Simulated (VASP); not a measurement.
# NaAgBr2 (alpha-NaFeO2 type (invented)) (R-3m) in VASP: single point with PBEsol

Aim: the single point of NaAgBr2 (alpha-NaFeO2 type (invented)) with PBEsol.

Everything below comes from runs of VASP 6.6.1. Logs are shortened: lines on timing, memory, paths and dates and some standing lists are left out, and cuts for length are marked.

**1. The cell of the first run**

The structure is trigonal, space group R-3m (No. 166). The conventional cell has a = 4.145 Å, b = 4.145 Å, c = 19.704 Å, α = 90.00°, β = 90.00°, γ = 120.00°. Within 3.9 Å of Na (site symmetry -3m) lie 6 Br at 2.96 Å. Ag (site symmetry -3m) has 6 Br at 2.85 Å within 3.8 Å. Br (site symmetry 3m) has 3 Ag at 2.85 Å and 3 Na at 2.96 Å and 12 Br at 3.92 to 4.21 Å within 4.3 Å.

**2. Single point, PBEsol**

Input file INCAR:

```
SYSTEM = NaAgBr2
PREC = Accurate
ENCUT = 520
EDIFF = 1E-6
ISMEAR = 0
SIGMA = 0.02
LREAL = .FALSE.
LASPH = .TRUE.
NELM = 100
ALGO = Normal
ISIF = 2
LWAVE = .FALSE.
LCHARG = .FALSE.
GGA = PS
NBANDS = 24
```

Input file KPOINTS:

```
regular mesh
0
G
  9 9 9
  0 0 0
```

Input file POSCAR:

```
NaAgBr2
1.0
    2.0725931899      1.1966122361      6.5680198420
   -2.0725931899      1.1966122361      6.5680198420
    0.0000000000     -2.3932244722      6.5680198420
Na Ag Br
1 1 2
Direct
    0.0000000000      0.0000000000      0.0000000000
    0.5000000000      0.5000000000      0.5000000000
    0.2453117840      0.2453117840      0.2453117840
    0.7546882160      0.7546882160      0.7546882160
```

Potentials or basis: VASP PAW PBE potentials, release 64 (Na_pv, Ag, Br).

Started as:

```sh
$ cat potpaw_PBE.64/Na_pv/POTCAR potpaw_PBE.64/Ag/POTCAR potpaw_PBE.64/Br/POTCAR > POTCAR
$ mpirun -np 1 vasp_std > vasp.out
```

OUTCAR:

```text
SYSTEM = NaAgBr2
   PREC = Accurate
   ENCUT = 520
   EDIFF = 1E-6
   ISMEAR = 0
   LREAL = .FALSE.
   LASPH = .TRUE.
   NELM = 100
   ISIF = 2
   GGA = PS

 ion  position               nearest neighbor table
   1  0.000  0.000  0.000-
   2  0.500  0.500  0.500-   3 2.85   4 2.85   3 2.85   3 2.85   4 2.85   4 2.85
   3  0.245  0.245  0.245-   2 2.85   2 2.85   2 2.85
   4  0.755  0.755  0.755-   2 2.85   2 2.85   2 2.85

  LATTYP: Found a trigonal (rhomboedric) cell.
 ALAT       =     6.9904512028
 COS(alpha) =     0.8241883247

  Lattice vectors:

 A1 = (   2.0725931899,   1.1966122361,   6.5680198420)
 A2 = (  -2.0725931899,   1.1966122361,   6.5680198420)
 A3 = (   0.0000000000,  -2.3932244722,   6.5680198420)

Analysis of symmetry for initial positions (statically):
=====================================================================
 Subroutine PRICEL returns:
 Original cell was already a primitive cell.

 Routine SETGRP: Setting up the symmetry group for a
 trigonal (rhombohedral) supercell.

 Subroutine GETGRP returns: Found 12 space group operations
 (whereof 12 operations were pure point group operations)
 out of a pool of 12 trial point group operations.

The static configuration has the point symmetry D_3d.

Analysis of symmetry for dynamics (positions and initial velocities):
=====================================================================
 Subroutine PRICEL returns:
 Original cell was already a primitive cell.

 Routine SETGRP: Setting up the symmetry group for a
 trigonal (rhombohedral) supercell.

 Subroutine GETGRP returns: Found 12 space group operations
 (whereof 12 operations were pure point group operations)
 out of a pool of 12 trial point group operations.

The dynamic configuration has the point symmetry D_3d.

 Subroutine INISYM returns: Found 12 space group operations
 (whereof 12 operations are pure point group operations),
 and found     1 'primitive' translations

----------------------------------------------------------------------------------------

                                     Primitive cell

  volume of cell :      97.7357

  direct lattice vectors                    reciprocal lattice vectors
     2.072593190  1.196612236  6.568019842     0.241243676  0.139282101  0.050750963
    -2.072593190  1.196612236  6.568019842    -0.241243676  0.139282101  0.050750963
     0.000000000 -2.393224472  6.568019842     0.000000000 -0.278564203  0.050750963

  length of vectors
     6.990451203  6.990451203  6.990451203     0.283149563  0.283149563  0.283149563

  position of ions in fractional coordinates (direct lattice)
     0.000000000  0.000000000  0.000000000
     0.500000000  0.500000000  0.500000000
     0.245311784  0.245311784  0.245311784
     0.754688216  0.754688216  0.754688216

  ion indices of the primitive-cell ions
   primitive index   ion index
                 1           1
                 2           2
                 3           3
                 4           4

----------------------------------------------------------------------------------------

 KPOINTS: regular mesh

Automatic generation of k-mesh.
 Grid dimensions read from file:
 generate k-points for:    9    9    9

 Generating k-lattice:

  Cartesian coordinates                     Fractional coordinates (reciprocal lattice)
     0.026804853  0.015475789  0.005638996     0.111111111  0.000000000  0.000000000
    -0.026804853  0.015475789  0.005638996     0.000000000  0.111111111  0.000000000
     0.000000000 -0.030951578  0.005638996     0.000000000  0.000000000  0.111111111

  Length of vectors
     0.031461063  0.031461063  0.031461063

  Shift w.r.t. Gamma in fractional coordinates (k-lattice)
     0.000000000  0.000000000  0.000000000

 Subroutine IBZKPT returns following result:
 ===========================================

 Found     85 irreducible k-points:

 Following reciprocal coordinates:
            Coordinates               Weight
  0.000000  0.000000  0.000000      1.000000
  0.111111 -0.000000  0.000000      6.000000
  0.222222  0.000000  0.000000      6.000000
  0.333333  0.000000 -0.000000      6.000000
  0.444444  0.000000  0.000000      6.000000
  0.111111  0.111111  0.000000      6.000000
[... 16 lines left out ...]
 -0.333333  0.333333  0.000000      6.000000
  0.444444  0.444444  0.000000      6.000000
 [... further k-points ...]
   k-points           NKPTS =     85   k-points in BZ     NKDIM =     85   number of bands    NBANDS=     24
   number of dos      NEDOS =    301   number of ions     NIONS =      4
   total plane-waves  NPLWV = 157464
   dimension x,y,z NGX =    54 NGY =   54 NGZ =   54
   dimension x,y,z NGXF=   108 NGYF=  108 NGZF=  108
   ions per type =               1   1   2
   NGX,Y,Z   is equivalent  to a cutoff of  12.84, 12.84, 12.84 a.u.
   NGXF,Y,Z  is equivalent  to a cutoff of  25.68, 25.68, 25.68 a.u.
 SYSTEM =  NaAgBr2
   PREC   = accura    normal or accurate (medium, high low for compatibility)
   ISTART =      0    job   : 0-new  1-cont  2-samecut
   ICHARG =      2    charge: 1-file 2-atom 10-const
   ISPIN  =      1    spin polarized calculation?
   LNONCOLLINEAR =      F non collinear calculations
   LSORBIT =      F    spin-orbit coupling
   LASPH  =      T    aspherical Exc in radial PAW
   ENCUT  =  520.0 eV  38.22 Ry    6.18 a.u.  13.00 13.00 13.00*2*pi/ulx,y,z
   NELM   =    100;   NELMIN=  2; NELMDL= -5     # of ELM steps
   EDIFF  = 0.1E-05   stopping-criterion for ELM
   LREAL  =      F    real-space projection
   EDIFFG = 0.1E-04   stopping-criterion for IOM
   NSW    =      0    number of steps for IOM
   IBRION =     -1    ionic relax: 0-MD 1-quasi-New 2-CG
   NFREE  =      0    steps in history (QN), initial steepest desc. (CG)
   ISIF   =      2    stress and relaxation
   ISYM   =      2    0-nonsym 1-usesym 2-fastsym
   POTIM  = 0.5000    time-step for ionic-motion
   TEBEG  =    0.0;   TEEND  =   0.0 temperature during run
   PSTRESS=    0.0 pullay stress
   NELECT =      32.0000    total number of electrons
   NUPDOWN=      -1.0000    fix difference up-down
   EMIN   =  10.00;   EMAX   =-10.00  energy-range for DOS
   EFERMI =   0.00;   METHOD = LEGACY
   ISMEAR =     0;   SIGMA  =   0.02  broadening in eV -4-tet -1-fermi 0-gaus
   EFERMI_NEDOS =   21; number of points for ismear=-14 and -15
   IALGO  =     38    algorithm
   IMIX   =      4    mixing-type and parameters
     AMIX     =   0.40;   BMIX     =  1.00
     AMIX_MAG =   1.60;   BMIX_MAG =  1.00
  volume/ion in A,a.u.               =      24.43       164.89
  Fermi-wavevector in a.u.,A,eV,Ry     =   1.128341  2.132256 17.322308  1.273154
  Thomas-Fermi vector in A             =   2.265031
   LORBIT       =      0    0 simple, 1 ext, 2 COOP (PROOUT), +10 PAW based schemes
   GGA     = PS    functional components
   LHFCALC =     F    Hartree Fock is set to
   AEXX    =    0.0000 exact exchange contribution
   IVDW    =     0    specifies the selected vdW correction
   LEPSILON=     F    determine dielectric tensor
   LRPA    =     F    only Hartree local field effects (RPA)
 non-spin polarized calculation
 Gauss-broadening in eV      SIGMA  =   0.02
  energy-cutoff  :      520.00
  volume of cell :       97.74
 maximum number of plane-waves:      2655
 NGX is ok and might be reduce to    54
   NGX = 25   NGY = 25   NGZ = 25

 number of electron      32.0000004 magnetization

 Free energy of the ion-electron system (eV)
  ---------------------------------------------------
  ext. energy  EPLUGINS =         0.00000000
  ---------------------------------------------------
  free energy    TOTEN  =       -12.02628321 eV

  energy without entropy =      -12.02628321  energy(sigma->0) =      -12.02628321

 E-fermi :   1.8740     XC(G=0):  -9.1769

 val. band max:        1.7475214407   @ k =   0.4444   0.4444   0.4444
 cond. band min:       3.7442102357   @ k =   0.0000   0.0000   0.0000
 fundamental gap:      1.9966887949
 Fermi energy:         1.8739782353

 k-point     1 :       0.0000    0.0000    0.0000
  band No.  band energies     occupation
      1     -20.7591      2.00000
      2     -20.7529      2.00000
      3     -20.7529      2.00000
      4     -12.5791      2.00000
      5     -12.1318      2.00000
      6      -2.4332      2.00000
[... 16 lines left out ...]
     23      11.0497      0.00000
     24      11.4839      0.00000

 k-point     2 :       0.1111   -0.0000    0.0000
  band No.  band energies     occupation
      1     -20.7587      2.00000
      2     -20.7545      2.00000
      3     -20.7532      2.00000
      4     -12.5401      2.00000
      5     -12.1265      2.00000
      6      -2.3300      2.00000
[... 16 lines left out ...]
     23      11.1207      0.00000
     24      11.6737      0.00000

 k-point     3 :       0.2222    0.0000    0.0000
  band No.  band energies     occupation
      1     -20.7587      2.00000
      2     -20.7573      2.00000
      3     -20.7540      2.00000
      4     -12.4369      2.00000
      5     -12.1144      2.00000
      6      -2.0717      2.00000
[... 16 lines left out ...]
     23      10.7182      0.00000
     24      11.2772      0.00000
[... 514 lines left out ...]
 k-point    23 :      -0.3333    0.3333    0.0000
  band No.  band energies     occupation
      1     -20.7622      2.00000
      2     -20.7622      2.00000
      3     -20.7544      2.00000
      4     -12.1281      2.00000
      5     -12.1281      2.00000
      6      -1.8853      2.00000
[... 16 lines left out ...]
     23      10.8331      0.00000
     24      11.1909      0.00000

 k-point    24 :       0.4444    0.4444    0.0000
  band No.  band energies     occupation
      1     -20.7663      2.00000
      2     -20.7556      2.00000
      3     -20.7550      2.00000
      4     -12.1970      2.00000
      5     -12.1245      2.00000
      6      -2.4511      2.00000
[... 16 lines left out ...]
     23      11.2018      0.00000
     24      13.3509      0.00000

 [... further k-points ...]

------------------------ aborting loop because EDIFF is reached ----------------------------------------

  FORCE on cell =-STRESS in cart. coord.  units (eV):
  Direction    XX          YY          ZZ          XY          YZ          ZX
  --------------------------------------------------------------------------------------
  -------------------------------------------------------------------------------------
  Total       -0.0318168     -0.0318168     -0.0403362      0.0000000      0.0000000      0.0000000
  in kB       -0.5215711     -0.5215711     -0.6612291      0.0000000      0.0000000      0.0000000
  external PRESSURE =      -0.5681237 kB  Pullay stress =       0.0000000 kB

 VOLUME and BASIS-vectors are now :
 -----------------------------------------------------------------------------
  energy-cutoff  :      520.00
  volume of cell :       97.74
      direct lattice vectors                 reciprocal lattice vectors
     2.072593190  1.196612236  6.568019842     0.241243676  0.139282101  0.050750963
    -2.072593190  1.196612236  6.568019842    -0.241243676  0.139282101  0.050750963
     0.000000000 -2.393224472  6.568019842     0.000000000 -0.278564203  0.050750963

 POSITION                                       TOTAL-FORCE (eV/Angst)
 -----------------------------------------------------------------------------------
      0.00000      0.00000      0.00000         0.000000     -0.000000      0.000000
      0.00000      0.00000      9.85203        -0.000000      0.000000      0.000000
      0.00000      0.00000      4.83364         0.000000     -0.000000     -0.006396
      0.00000      0.00000     14.87042         0.000000      0.000000      0.006396
 -----------------------------------------------------------------------------------
    total drift:                               -0.000000     -0.000000     -0.000000

  FREE ENERGIE OF THE ION-ELECTRON SYSTEM (eV)
  ---------------------------------------------------
  free  energy   TOTEN  =       -12.0262832119 eV

  energy  without entropy=      -12.0262832119  energy(sigma->0) =      -12.02628321
```

Run time: 7 min. Hardware: 1 thread of AMD EPYC 7R43 (Zen 3), shared host; peak memory 0.48 GiB.

What came out:

```yaml
Free_energy: -12.0263 eV
Pressure: -0.1 GPa
Largest_force: 0.006 eV/Å
Band_gap_on_the_k_mesh: 2.00 eV (least direct gap 2.10 eV)
```

Forces in eV/Å, atoms in the order of the input:
```
Na   0.000  0.000  0.000
Ag   0.000  0.000  0.000
Br   0.000  0.000 -0.006
Br   0.000  0.000  0.006
```

Levels at points of the mesh, in eV from the valence-band top:
```csv
k point,band 13,band 14,band 15,band 16,band 17,band 18,band 19,band 20
"(0.00, 0.00, 0.00)",-1.31,-1.14,-0.11,-0.11,2.00,4.38,7.48,7.48
```

Caveat: the PAW data sets were made with another functional, which shifts forces and pressure a little.
